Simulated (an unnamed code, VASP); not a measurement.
# YAuO3 in two plane-wave programs, part 2 of 2

Wanted: the spread between two codes on one cell, functional and k mesh. The cell is generated by rule, not measured, and may not be a known phase. The cell is taken from a series of runs on this material, whose earlier steps may have relaxed, scaled, displaced or heated it; both programs get it as it stands.

VASP 6.6.1 and the unnamed code.

So far: The structure; VASP: relaxation of cell and atoms, PBEsol.

The structure was built from a prototype and need not be the compound's stable phase.

## 3. The unnamed code: relaxation of cell and atoms, PBEsol

Level of this step: the unnamed code beside VASP: Kohn-Sham DFT, plane waves, PBEsol (unnamed code).

The unnamed code runs on its default PAW (the set named soft_2) files.

The same cell, functional, mesh and smearing now go to the unnamed code, which takes its cutoff from its data sets.

input.yaml reads:

```yaml
crystal:
  lattice:
    - [4.4649, 0.0, 0.0]
    - [0.0, 4.4649, 0.0]
    - [0.0, 0.0, 4.4649]
  atoms:
    - { symbol: "Y", position: [0.0, 0.0, 0.0] }
    - { symbol: Au, position: [0.5, 0.5, 0.5] }
    - { symbol: O, position: [0.5, 0.5, 0.0] }
    - { symbol: O, position: [0.5, 0.0, 0.5] }
    - { symbol: O, position: [0.0, 0.5, 0.5] }
kpoints:
  mp_grid: { grid: [6, 6, 6] }
hamiltonian:
  xc: pbesol
scf:
  occupations: { method: fermi_dirac, width: 0.02 }
relax:
  f_tol: 0.01
  max_steps: 80
  cell: {}
```

Run with:

```
$ dft run input.yaml --threads 4 --pin off --max-ram 9216MiB --backend cpu --events-out ev --progress --plain --runs-dir out
```

Numbers of over 12 decimals in the logs are rounded to 6 here.

The program printed:

```text
Engine: dft, aarch64-unknown-linux-gnu
Pseudopotentials: kind: paw
Pseudopotential: Y, paw, valence charge 11, recommended cutoff 420 eV (normal), Y.paw
Pseudopotential: Au, paw, valence charge 19, recommended cutoff 420 eV (normal), Au.paw
Pseudopotential: O, paw, valence charge 6, recommended cutoff 420 eV (normal), O.paw
Functional definition: PBEsol
  exchange = pbesol_x
  correlation = pbesol_c
Crystal: 5 atoms, lattice volume = 89.009 Å³
Basis set: ecut = 420 eV, 1743 PW (Γ), exchange–correlation on 60×60×60 points (8 copies of the dense FFT grid, shifted against one another)
Bands: 29, of which v1, the nominal top of the filled ones, is band 24 counted from 1 (23 counted from 0)
Symmetry: 48 space group operations
Space group: Pm-3m (ITA 221), of the structure as read, at distance tolerance 4.5e-5 Å
k-points: 20 of 216
Non-local potential: Y, projectors of the file, l = 0: 3, l = 1: 2, l = 2: 2, l = 3: 1
Non-local potential: Au, projectors of the file, l = 0: 3, l = 1: 2, l = 2: 2, l = 3: 1
Non-local potential: O, projectors of the file, l = 0: 2, l = 1: 2, l = 2: 1
PAW form: soft (Blöchl's): semilocal exchange-correlation on the pseudo side does not see the compensation charge
PAW frozen core: Y, regenerated for the run's functional, and the local potential with it (the file was generated under x = pbe(κ = 0.804, μ = 0.219515), c = pbe(β = 0.066725))
PAW frozen core: Au, regenerated for the run's functional, and the local potential with it (the file was generated under x = pbe(κ = 0.804, μ = 0.219515), c = pbe(β = 0.066725))
PAW frozen core: O, regenerated for the run's functional, and the local potential with it (the file was generated under x = pbe(κ = 0.804, μ = 0.219515), c = pbe(β = 0.066725))
PAW one-centre angular grid: Y, 590 points (default); XC on 64 Gauss nodes
PAW one-centre angular grid: Au, 590 points (default); XC on 64 Gauss nodes
PAW one-centre angular grid: O, 110 points (default); XC on 64 Gauss nodes
Initial density: superposition of atomic densities (neutral atoms: chi_scale 0, normalization atom), corrected by the library's trained network
Initial wavefunctions: pseudopotential atomic-orbital guess
Functional: x = pbesol(κ = 0.804, μ = 0.123457), c = pbesol(β = 0.046)
SCF iter   1: F=—  HF=-18480.455007 eV  |F-HF|=—  |Δ(HF+E_count)|=         —  Δρ=1.77e-2  dr2=2.91e-1  ethr=1.77e-3  ⟨swp⟩=6.3  Hψ=2112  notcnv=0
preconditioner: auto → Resta (q_TF=auto, 2.461 Å⁻¹)  ε∞=10.1  [insulator: Δε(μ)=0.370 eV  Ē_g=7.365 eV  σ=0.020 eV  W_gap=0.73  n_scr=26 (ndim 8)  ℏωp=22.3 eV  f_vac=0.004  D(μ)=3.23/eV (n_scr^D=26)  ε∞_Penn≈10.1]
SCF iter   2: F=—  HF=-18480.408933 eV  |F-HF|=—  |Δ(HF+E_count)|=   4.61e-2  Δρ=4.53e-3  dr2=2.42e-2  ethr=6.07e-4  ⟨swp⟩=2.0  Hψ=821  notcnv=0  defer=9
SCF iter   3: F=—  HF=-18480.405793 eV  |F-HF|=—  |Δ(HF+E_count)|=   3.14e-3  Δρ=1.27e-3  dr2=1.15e-3  ethr=5.04e-5  ⟨swp⟩=2.0  Hψ=879  notcnv=0  defer=12
SCF iter   4: F=—  HF=-18480.405683 eV  |F-HF|=—  |Δ(HF+E_count)|=   1.10e-4  Δρ=2.10e-4  dr2=4.43e-5  ethr=2.39e-6  ⟨swp⟩=2.2  Hψ=767  notcnv=0  defer=12
SCF iter   5: F=—  HF=-18480.405447 eV  |F-HF|=—  |Δ(HF+E_count)|=   2.37e-4  Δρ=6.33e-5  dr2=5.14e-6  ethr=9.22e-8  ⟨swp⟩=2.0  Hψ=830  notcnv=0  defer=12
SCF iter   6: F=—  HF=-18480.405446 eV  |F-HF|=—  |Δ(HF+E_count)|=   2.88e-7  Δρ=1.39e-5  dr2=2.25e-7  ethr=1.07e-8  ⟨swp⟩=2.0  Hψ=809  notcnv=0  defer=12
SCF iter   7: F=-18480.405446 eV  HF=-18480.405446 eV  |F-HF|=2.35e-9  |Δ(HF+E_count)|=   2.47e-9  Δρ=5.54e-6  dr2=1.48e-8  ethr=2.08e-10  ⟨swp⟩=4.6  Hψ=1958  notcnv=0
SCF 1 converged in 7 iterations: F = -18480.405446 eV  dr2 = 1.48e-8
  greatest PAW one-centre occupation: 1.001 electrons in one spin orbital (limit 2), on the Au atom at site 1 (counted from 0), in its partial waves of l = 0
relax step   1: F+E_penalty+E_count = -18480.40544622 eV  Δ(F+E_penalty+E_count) = +0.000e0 eV  max|allowed force component| = 1.746e-28 eV/Å  Δτ_max = 0.0000 Å  P = -25.092 GPa  Ω = 89.009 Å³  (7 SCF iters, dr2 threshold 1.00e-7 eV, accepted)
[...]
relax step   6: F+E_penalty+E_count = -18482.67196410 eV  Δ(F+E_penalty+E_count) = +1.938e-2 eV  max|allowed force component| = 2.123e-28 eV/Å  Δτ_max = 0.0000 Å  P = -0.582 GPa  Ω = 67.187 Å³  stress off target by 5.82e-1 GPa  SCF on the basis re-selected at this cell (its energy is not comparable with the rows above)  (6 SCF iters)
[...]
relax step   7: F+E_penalty+E_count = -18482.67320617 eV  Δ(F+E_penalty+E_count) = -1.242e-3 eV  max|allowed force component| = 7.026e-29 eV/Å  Δτ_max = 0.0000 Å  P = +0.023 GPa  Ω = 66.956 Å³  energy of the carried Pulay correction = +8.363e-4 eV  (6 SCF iters, dr2 threshold 5.00e-7 eV, accepted)
[...]
relax step   8: F+E_penalty+E_count = -18482.67210831 eV  Δ(F+E_penalty+E_count) = +1.098e-3 eV  max|allowed force component| = 1.026e-28 eV/Å  Δτ_max = 0.0000 Å  P = +0.005 GPa  Ω = 66.956 Å³  stress off target by 5.48e-3 GPa  SCF on the basis re-selected at this cell (its energy is not comparable with the rows above)  (8 SCF iters)
basis re-selected at this cell: Δ(F+E_penalty+E_count) = +1.098e-3 eV, ΔP = -0.017 GPa vs the last step (what re-selecting the basis moved, of the pressure what is left beyond the Pulay correction that the steps carried, after the strain that the cell walked since its last selection, with what the two solves' SCF thresholds leave and, on support functions, any second-order correction that the steps lacked; it is no m [...]
SCF converged after 8 iterations
Free energy (F): -18482.672108 eV
Harris-Foulkes:  -18482.672108 eV  (|F-HF|=3.64e-12)
Internal energy: -18482.667756 eV  (E = F + TS)
E sigma→0 (E₀):  -18482.669932 eV
Entropy (-TS):   -0.004352 eV (-0.870 meV/atom)
Fermi energy:    13.195988 eV
--- Per-component energies (eV) ---
  E_band       = -402.189920
  E_kinetic    = 1424.462161
  E_local      = -4095.889680  (includes V_loc(G=0)·N_el)
  E_nonlocal   = 274.158807
  E_hartree    = 1633.732002
  E_xc         = -615.457543
  E_vxc        = -751.458107  (∫ρ·V_xc dr)
  E_paw        = -12793.315250  (= ΣΔE_a)
  E_vpaw       = -520.936093  (= ΣTr[D̂ρ^β])
  E_aug_tail   = 0.008988  (compensation charges beyond the density's cutoff)
  E_ewald      = -4310.931356
  E_core_change = 0.564116  (= ΣΔE_core)
  E_smearing   = -0.004352  (= −TS)
  E_closure    = -0.000000  (closes the sum)
  Σ components = -18482.672108   (vs F -18482.672108, Δ=0.00e0)
--- Forces (eV/Å), atoms counted from 1 ---
  atom   1  Y      0.00000000    -0.00000000     0.00000000
  atom   2  Au    -0.00000000     0.00000000    -0.00000000
  atom   3  O      0.00000000     0.00000000     0.00000000
  atom   4  O      0.00000000    -0.00000000     0.00000000
  atom   5  O     -0.00000000    -0.00000000     0.00000000
  max |Σ_I F_I| component: 7.63e-29 eV/Å
--- Stress (GPa, compression-positive) ---
        0.005483       0.000000      -0.000000
       -0.000000       0.005483      -0.000000
       -0.000000      -0.000000       0.005483
  P = ⅓ Tr σ = 0.0055 GPa (0.055 kbar)
--- Relaxed structure (6 steps of the walk, 6 accepted, 2 SCFs on fresh bases) ---
  F+E_penalty+E_count = -18482.67210831 eV   max|allowed force component| = 1.026e-28 eV/Å   (the final SCF, on the basis selected at the relaxed cell)
  cell:  # Å, volume = 66.9556 Å³
    - [4.060650, 0, 0]
    - [0, 4.060650, 0.0]
    - [0, 0.0, 4.060650]
  atoms:
    - { symbol: Y, position: [0, 0, 0] }
    - { symbol: Au, position: [0.500000, 0.500000, 0.500000] }
    - { symbol: O, position: [0.500000, 0.500000, 0] }
    - { symbol: O, position: [0.500000, 0, 0.500000] }
    - { symbol: O, position: [0, 0.500000, 0.500000] }
```

Elapsed: 5.6 s, on 4 threads of Arm Neoverse V1, shared host; peak memory 0.38 GiB.

In the SCF lines HF is the Harris–Foulkes energy and dr2 the Hartree energy of the density residual, in eV; the loop may stop once dr2 is under the threshold and the program's other checks hold. Hψ counts applications of the Hamiltonian.

## 4. Side by side

Known differences besides the potentials themselves: the data sets hold 48 valence electrons in the unnamed code (on its default PAW (the set named soft_2) files) and 40 in VASP; the cutoff is 420 eV in the unnamed code and 600 eV in VASP; the unnamed code makes its cores anew for this functional, VASP keeps those of its PBE data sets; the unnamed code adds a Pulay correction to the stress that steers its cell, VASP none. Total energies have different zeros and are not compared.

Both answers:

```
                                         quantity  unnamed  VASP  difference
                                      volume (Å³)   66.96  66.97     -0.02 %
edge a after relaxation, in the typed setting (Å)   4.061  4.061     -0.01 %
```

## 5. What came out

| Item | Value |
| --- | --- |
| difference in volume (relaxation of cell and atoms, PBEsol) | -0.024 % |

**Reading.** The difference in volume is -0.024 % (relaxation of cell and atoms, PBEsol), within the 1.2 % picked in this series as the mark of a large difference, as far as the stopping tolerances let one tell. The data sets hold unlike numbers of valence electrons (48 in the unnamed code and 40 in VASP), so part of the differences may come from the potentials. Such differences can come from data sets, numerical settings and the points named under the comparisons, not from the functional's error against experiment.

[Lines on the potential files, build, host, timing and source positions are cut from VASP's logs without a mark.]

[Logs are printed without paths, hosts, clocks, repeated set-up lines and the standing remarks that a program may print on its own settings, such as how far it seeks lower states.]

[Hosts, paths, dates, database ids (printed as entryN), source tags and the programs' standing remarks are cut or masked in the printed files.]

[VASP runs that did not converge can be left out without a line of their own.]
